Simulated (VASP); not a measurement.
Input:

```xyz
10
Lattice="2.5670 1.4820 4.6054 -2.5670 1.4820 4.6054 0.0000 -2.9641 4.6054" Properties=species:S:1:pos:R:3 pbc="T T T"
Li    -0.0164    -0.0056     9.9094
Li     0.0098    -0.0249     2.9960
Ta    -0.0224    -0.0092     0.0131
Ta     0.0263     0.0122     6.9146
O      1.0275     1.3380     5.9859
O     -1.6731     0.1872     5.9558
O      0.6458    -1.5311     5.9549
O     -0.6575     1.4514     8.2334
O      1.5712    -0.1506     8.2753
O     -0.9112    -1.2673     8.2614
```

The numbers are results of PBEsol GGA, VASP's PBE PAW potentials (set 64) (plane waves; VASP 6.6.1), not measurements. Settings: 400 eV cut-off, 6×6×6 Γ-centred mesh, Gaussian smearing of 0.010 eV, potentials Li_sv Ta_pv O.

At this cut-off the stress carries a Pulay error, which pulls relaxed volumes low.

Give the stress tensor in GPa (positive for a compressed cell).

```
-8.33   0.26  -0.41
 0.26  -6.25  -0.14
-0.41  -0.14  -7.81
```
The pressure is its mean diagonal, -7.46 GPa.

The structure comes from a computed database's LiTaO3 entry; how it stands against other phases isn't given here. The cell was not relaxed at this level, atoms are displaced from their ideal sites.
